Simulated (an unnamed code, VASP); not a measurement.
## Cross-check of SnO2 between VASP and the unnamed code

One calculation is typed for both programs; each brings its own data sets. How far apart do they land? Of the first pair: The structure shown is the start of the unnamed-code relaxation below; VASP solves that cell, so the two are compared at the walk's first step.

Method: plane waves, with VASP 6.6.1 beside it; PBE, in the unnamed code.

### Step 1. The starting structure

The cell holds 3 atoms: 1 Sn and 2 O. Its edges and angles: a = 3.389 Å, b = 3.268 Å, c = 28.308 Å, α = 90.0°, β = 90.0°, γ = 121.2°. Vacuum lies along c.

Coordinates:

```cif
data_structure
_symmetry_space_group_name_H-M 'P 1'
_symmetry_Int_Tables_number 1
_cell_length_a 3.3886
_cell_length_b 3.2684
_cell_length_c 28.3080
_cell_angle_alpha 90.000
_cell_angle_beta 90.000
_cell_angle_gamma 121.225
_cell_volume 268.10
loop_
_atom_site_label
_atom_site_type_symbol
_atom_site_fract_x
_atom_site_fract_y
_atom_site_fract_z
_atom_site_occupancy
Sn1 Sn 0.00000 0.00000 0.35326 1
O2 O 0.33298 0.66596 0.38801 1
O3 O 0.66702 0.33404 0.31851 1
```

### Step 2. The unnamed code: relaxation, PBE

The unnamed code runs on its PAW soft_1 files.

The two programs are compared at the cell with which this relaxation starts, whose forces are those of its first step.

File input.yaml:

```yaml
crystal:
  lattice:
    - [3.3886408618, 0.0, 0.0]
    - [-1.6943204309, 2.7949038768, 0.0]
    - [0.0, 0.0, 28.308]
  atoms:
    - { symbol: Sn, position: [0.0, 0.0, 0.3532570298] }
    - { symbol: O, position: [0.3329801142, 0.6659602284, 0.3880068082] }
    - { symbol: O, position: [0.6670198858, 0.3340397716, 0.3185072514] }
  periodic: [true, true, false]
kpoints:
  mp_grid: { grid: [9, 9, 1] }
hamiltonian:
  xc: pbe
  pseudopotentials: { kind: paw, paw: { folder: soft_1 } }
scf:
  occupations: { method: fixed }
output:
  forces: true
  stress: true
  eigenvalues: true
relax:
  adjacent_minimum: "off"
  f_tol: 0.001
  max_steps: 60
```

Launch:

```
dft run input.yaml --threads 4 --pin off --max-ram 16384MiB --backend cpu --events-out ev --progress --plain --runs-dir out
```

Numbers of over 12 decimals in the logs are rounded to 6 here.

The log of the run:

```text
Warning: output.stress: scf.convergence.dr2_threshold = 1e-9 eV (the default of a walk held to its f_tol) is looser than the 3e-10 eV advised for a printed stress (1e-10 eV for each atom of the cell: 3). What an SCF threshold leaves in a stress goes as its square root, and in the free energy as the threshold itself, and one threshold admits the most on a small cell: [figures from the program's tests cut] Every solve  [...]
Engine: dft, aarch64-unknown-linux-gnu
Pseudopotentials: kind: paw
Pseudopotential: Sn, paw, valence charge 14, recommended cutoff 420 eV (normal), soft_1/Sn.paw
Pseudopotential: O, paw, valence charge 6, recommended cutoff 420 eV (normal), soft_1/O.paw
Functional definition: PBE
  parameter kappa = 0.804
  parameter beta = 0.066725
  exchange = pbe_x(kappa = kappa, mu = beta*pi^2/3)
  correlation = pbe_c(beta = beta)
Crystal: 3 atoms, lattice volume = 268.103 Å³
Basis set: ecut = 420 eV, 5335 PW (Γ), exchange–correlation on 48×48×384 points (8 copies of the dense FFT grid, shifted against one another)
Bands: 17, of which v1, the nominal top of the filled ones, is band 13 counted from 1 (12 counted from 0)
Symmetry: 4 space group operations
Space group: C2/m (ITA 12), of the structure as read, at distance tolerance 6.4e-5 Å
k-points: 25 of 81
Non-local potential: Sn, projectors of the file, l = 0: 2, l = 1: 2, l = 2: 2, l = 3: 1
Non-local potential: O, projectors of the file, l = 0: 2, l = 1: 2, l = 2: 1
PAW form: soft (Blöchl's): semilocal exchange-correlation on the pseudo side does not see the compensation charge
PAW one-centre angular grid: Sn, 590 points (default); XC on 64 Gauss nodes
PAW one-centre angular grid: O, 110 points (default); XC on 64 Gauss nodes
Initial density: superposition of atomic densities (neutral atoms: chi_scale 0, normalization atom)
Initial wavefunctions: pseudopotential atomic-orbital guess
Functional: x = pbe(κ = 0.804, μ = 0.219515), c = pbe(β = 0.066725)
SCF iter   1: F=—  HF=-7161.543162 eV  |F-HF|=—  |Δ(HF+E_count)|=         —  Δρ=6.12e-2  dr2=1.09e1  ethr=3.10e-3  ⟨swp⟩=7.6  Hψ=2550  notcnv=0  defer=47
preconditioner: auto → none  [insulator: Δε(μ)=3.979 eV  Ē_g=18.915 eV  n_scr=16 (ndim 8)  ℏωp=11.6 eV  f_vac=0.806  ε∞_Penn≈1.4]
SCF iter   2: F=—  HF=-7159.556726 eV  |F-HF|=—  |Δ(HF+E_count)|=    1.99e0  Δρ=4.67e-2  dr2=3.73e0  ethr=3.10e-3  ⟨swp⟩=5.3  Hψ=1571  notcnv=0  defer=50
SCF iter   3: F=—  HF=-7158.547639 eV  |F-HF|=—  |Δ(HF+E_count)|=    1.01e0  Δρ=9.67e-3  dr2=1.24e-1  ethr=3.10e-3  ⟨swp⟩=4.8  Hψ=1358  notcnv=0  defer=43
SCF iter   4: F=—  HF=-7158.534642 eV  |F-HF|=—  |Δ(HF+E_count)|=   1.30e-2  Δρ=1.08e-3  dr2=2.13e-3  ethr=4.76e-4  ⟨swp⟩=3.6  Hψ=928  notcnv=0  defer=50
SCF iter   5: F=—  HF=-7158.533728 eV  |F-HF|=—  |Δ(HF+E_count)|=   9.14e-4  Δρ=3.36e-4  dr2=1.64e-4  ethr=8.20e-6  ⟨swp⟩=4.0  Hψ=1113  notcnv=0  defer=50
SCF iter   6: F=—  HF=-7158.533690 eV  |F-HF|=—  |Δ(HF+E_count)|=   3.81e-5  Δρ=1.18e-4  dr2=2.77e-5  ethr=6.31e-7  ⟨swp⟩=3.4  Hψ=973  notcnv=0  defer=50
SCF iter   7: F=—  HF=-7158.533705 eV  |F-HF|=—  |Δ(HF+E_count)|=   1.48e-5  Δρ=2.41e-5  dr2=1.27e-6  ethr=1.06e-7  ⟨swp⟩=3.1  Hψ=877  notcnv=0  defer=50
iter 8 did not close the SCF: its close was put off until two iterations running show no level that it waits for move by more than its bar (scf_convergence_deferred on its scf_iter line)
SCF iter   8: F=-7158.533705 eV  HF=-7158.533705 eV  |F-HF|=1.75e-9  |Δ(HF+E_count)|=   5.93e-8  Δρ=2.91e-6  dr2=1.51e-8  ethr=3.85e-10  ⟨swp⟩=20.6  Hψ=4101  notcnv=0
iter 9 did not close the SCF: its close was put off until two iterations running show no level that it waits for move by more than its bar (scf_convergence_deferred on its scf_iter line)
SCF iter   9: F=-7158.533705 eV  HF=-7158.533705 eV  |F-HF|=1.16e-10  |Δ(HF+E_count)|=   6.19e-9  Δρ=3.87e-7  dr2=3.48e-10  ethr=5.81e-11  ⟨swp⟩=3.1  Hψ=1712  notcnv=0
SCF iter  10: F=-7158.533705 eV  HF=-7158.533705 eV  |F-HF|=4.55e-12  |Δ(HF+E_count)|=  5.82e-11  Δρ=5.74e-8  dr2=4.40e-12  ethr=1.34e-12  ⟨swp⟩=2.9  Hψ=1647  notcnv=0
SCF 1 converged in 10 iterations: F = -7158.533705 eV  dr2 = 4.40e-12
  greatest PAW one-centre occupation: 0.996 electrons in one spin orbital (limit 2), on the Sn atom at site 0 (counted from 0), in its partial waves of l = 2
relax step   1: F+E_penalty+E_count = -7158.53370476 eV  Δ(F+E_penalty+E_count) = +0.000e0 eV  max|allowed force component| = 7.858e-2 eV/Å  Δτ_max = 0.0000 Å  (10 SCF iters, dr2 threshold 1.00e-7 eV, accepted)
[...]
relax step   2: F+E_penalty+E_count = -7158.53422421 eV  Δ(F+E_penalty+E_count) = -5.194e-4 eV  max|allowed force component| = 1.069e-2 eV/Å  Δτ_max = 0.0075 Å  (5 SCF iters, dr2 threshold 3.86e-7 eV, accepted)
[...]
relax step   3: F+E_penalty+E_count = -7158.53424095 eV  Δ(F+E_penalty+E_count) = -1.674e-5 eV  max|allowed force component| = 4.036e-3 eV/Å  Δτ_max = 0.0010 Å  (5 SCF iters, dr2 threshold 7.14e-9 eV, accepted)
[...]
relax step   4: F+E_penalty+E_count = -7158.53424057 eV  Δ(F+E_penalty+E_count) = +3.754e-7 eV  max|allowed force component| = 4.353e-3 eV/Å  Δτ_max = 0.0007 Å  (5 SCF iters, rejected (line search))
[...]
relax step   5: F+E_penalty+E_count = -7158.53424242 eV  Δ(F+E_penalty+E_count) = -1.477e-6 eV  max|allowed force component| = 5.140e-5 eV/Å  Δτ_max = 0.0004 Å  (5 SCF iters, accepted)
SCF converged after 5 iterations
Free energy (F): -7158.534242 eV
Harris-Foulkes:  -7158.534242 eV  (|F-HF|=1.36e-11)
Internal energy: -7158.534242 eV  (E = F + TS)
E sigma→0 (E₀):  -7158.534242 eV
Fermi energy:    -8.057607 eV
--- Per-component energies (eV) ---
  E_band       = -498.840025
  E_kinetic    = 503.487746
  E_local      = -41181.507078  (includes V_loc(G=0)·N_el)
  E_nonlocal   = 249.344076
  E_hartree    = 20302.407327
  E_xc         = -267.025642
  E_vxc        = -260.601119  (∫ρ·V_xc dr)
  E_paw        = -4697.917525  (= ΣΔE_a)
  E_vpaw       = -414.379808  (= ΣTr[D̂ρ^β])
  E_aug_tail   = 0.001767  (compensation charges beyond the density's cutoff)
  E_ewald      = 17932.675087
  E_smearing   = -0.000000  (= −TS)
  E_closure    = 0.000000  (closes the sum)
  Σ components = -7158.534242   (vs F -7158.534242, Δ=0.00e0)
--- Forces (eV/Å), atoms counted from 1 ---
  atom   1  Sn     0.00000000     0.00000000     0.00000000
  atom   2  O      0.00000000    -0.00005140    -0.00001160
  atom   3  O      0.00000000     0.00005140     0.00001160
  max |Σ_I F_I| component: 0.00e0 eV/Å
--- 2D stress c σ (N/m, compression-positive) ---
       -5.331437       0.000000       0.000000
        0.000000      -1.667976       0.000000
        0.000000       0.000000       0.000000
  P = ½ c Tr σ = -3.4997 N/m
--- Band table (eV; the first three rows and the last of 25) ---
  k-point 0: bands = [... 9 lower, -9.3360, -9.0529, -8.9081, -8.6293, -5.9000, -2.6294, -0.2396, -0.1996]
  k-point 1: bands = [... 9 lower, -9.7398, -9.2180, -8.8507, -8.3437, -5.3132, -2.2940, -0.0710, 0.0473]
  k-point 2: bands = [... 9 lower, -10.3439, -9.3002, -8.6994, -8.2140, -4.2176, -1.6858, 0.3222, 0.7719]
  k-point 24: bands = [... 9 lower, -10.8361, -9.7380, -8.5761, -8.0576, -2.8686, -0.0337, 0.7874, 2.3255]
--- Relaxed structure (5 steps of the walk, 4 accepted, 0 SCFs on fresh bases) ---
  F+E_penalty+E_count = -7158.53424242 eV   max|allowed force component| = 5.140e-5 eV/Å
  cell:  # Å, volume = 268.1030 Å³
    - [3.3886408618, 0.0, 0.0]
    - [-1.6943204309, 2.7949038768, 0.0]
    - [0.0, 0.0, 28.308]
  atoms:
    - { symbol: Sn, position: [0.0, 0.0, 0.3532570298] }
    - { symbol: O, position: [0.332733, 0.665467, 0.387777] }
    - { symbol: O, position: [0.667267, 0.334533, 0.318737] }
```

It took 9.9 s on 4 threads of Arm Neoverse V2, shared host; peak memory 0.54 GiB.

In the SCF lines HF is the Harris–Foulkes energy and dr2 the Hartree energy of the density residual, in eV; the loop may stop once dr2 is under the threshold and the program's other checks hold. Hψ counts applications of the Hamiltonian.

### Step 3. VASP: single point, PBE, start cell, pair 1

The same cell, functional and mesh now go to VASP, with its own data sets.

Lines of VASP's logs that name or quote its potential files are left out.

File INCAR:

```
SYSTEM = SnO2
PREC = Accurate
ENCUT = 520
EDIFF = 1E-06
NELM = 120
ISMEAR = 0
SIGMA = 0.01
LREAL = .FALSE.
ALGO = Normal
GGA = PE
NBANDS = 19
LORBIT = 11
LWAVE = .FALSE.
LCHARG = .FALSE.
ISIF = 2
LDIPOL = .TRUE.
IDIPOL = 3
DIPOL = 0.5 0.5 0.353
LVHAR = .TRUE.
LASPH = .TRUE.
GGA_COMPAT = .FALSE.
EFERMI = MIDGAP
NELMDL = -8
```

File POSCAR:

```
SnO2
1.0
    3.3886408618      0.0000000000      0.0000000000
   -1.6943204309      2.7949038768      0.0000000000
    0.0000000000      0.0000000000     28.3080000000
Sn O
1 2
Direct
    0.0000000000      0.0000000000      0.3532570298
    0.3329801346      0.6659602692      0.3880068178
    0.6670198654      0.3340397307      0.3185072417
```

File KPOINTS:

```
Automatic mesh
0
Gamma
9 9 1
0 0 0
```

The projector-augmented-wave data sets are Sn_d and O (PBE family, release 64).

Launch:

```
mpirun -np 1 vasp_std
```

The log of the run:

```text
[banner, memory and clock lines left out]
running    1 mpi-ranks, on    1 nodes
 distrk:  each k-point on    1 cores,    1 groups
 distr:  one band on    1 cores,    1 groups

 POSCAR found type information on POSCAR SnO
 POSCAR found :  2 types and       3 ions
 LDA part: xc-table for (Slater+PW92), standard interpolation
 POSCAR, INCAR and KPOINTS ok, starting setup
 FFT: planning ... GRIDC
 FFT: planning ... GRID_SOFT
 FFT: planning ... GRID
 WAVECAR not read
 entering main loop
       N       E                     dE             d eps       ncg     rms          rms(c)
DAV:   1     0.236355944571E+03    0.23636E+03   -0.11581E+04  1102   0.111E+03
DAV:   2     0.161878647195E+02   -0.22017E+03   -0.21204E+03  1291   0.266E+02
DAV:   3    -0.202980438652E+02   -0.36486E+02   -0.35981E+02  1258   0.129E+02
DAV:   4    -0.211562703597E+02   -0.85823E+00   -0.85766E+00  1314   0.233E+01
DAV:   5    -0.211684307913E+02   -0.12160E-01   -0.12160E-01  1310   0.278E+00
DAV:   6    -0.211688285910E+02   -0.39780E-03   -0.39780E-03  1351   0.444E-01
DAV:   7    -0.211688373936E+02   -0.88026E-05   -0.88027E-05  1385   0.579E-02
DAV:   8    -0.211688374697E+02   -0.76121E-07   -0.76079E-07  1121   0.619E-03    0.106E+01
DAV:   9    -0.181385781265E+02    0.30303E+01   -0.14722E+01  1537   0.615E+01    0.439E+00
DAV:  10    -0.181349886314E+02    0.35895E-02   -0.81409E-01   991   0.698E+00    0.225E+00
DAV:  11    -0.181135769239E+02    0.21412E-01   -0.97554E-02  1145   0.310E+00    0.712E-01
DAV:  12    -0.181107267347E+02    0.28502E-02   -0.17132E-02  1449   0.189E+00    0.110E-01
DAV:  13    -0.181113994612E+02   -0.67273E-03   -0.23235E-03  1143   0.461E-01    0.417E-02
DAV:  14    -0.181114306515E+02   -0.31190E-04   -0.19598E-04  1438   0.136E-01    0.188E-02
DAV:  15    -0.181114537098E+02   -0.23058E-04   -0.11748E-05  1207   0.267E-02    0.103E-02
DAV:  16    -0.181115386907E+02   -0.84981E-04   -0.12522E-05  1309   0.356E-02    0.667E-03
DAV:  17    -0.181116759970E+02   -0.13731E-03   -0.23458E-05  1168   0.254E-02    0.654E-03
DAV:  18    -0.181117082769E+02   -0.32280E-04   -0.37560E-06  1068   0.177E-02    0.107E-03
DAV:  19    -0.181117282893E+02   -0.20012E-04   -0.52971E-07  1085   0.546E-03    0.135E-03
DAV:  20    -0.181117465946E+02   -0.18305E-04   -0.48474E-07   985   0.304E-03    0.799E-04
DAV:  21    -0.181117561818E+02   -0.95872E-05   -0.43904E-07  1047   0.307E-03    0.452E-04
DAV:  22    -0.181117579122E+02   -0.17303E-05   -0.19650E-08  1167   0.102E-03    0.395E-04
DAV:  23    -0.181117592311E+02   -0.13189E-05   -0.14626E-08   964   0.918E-04    0.105E-04
DAV:  24    -0.181117596873E+02   -0.45625E-06   -0.28751E-09  1023   0.444E-04
   1 F= -.18111760E+02 E0= -.18111760E+02  d E =0.000000E+00
```

(Continued in part 2 of 2.)

[Lines on the potential files, build, host, timing and source positions are cut from VASP's logs without a mark.]

[Logs are printed without paths, hosts, clocks, repeated set-up lines and the standing remarks that a program may print on its own settings, such as how far it seeks lower states.]

[Hosts, paths, dates, database ids (printed as entryN), source tags and the programs' standing remarks are cut or masked in the printed files.]

[VASP runs that did not converge can be left out without a line of their own.]
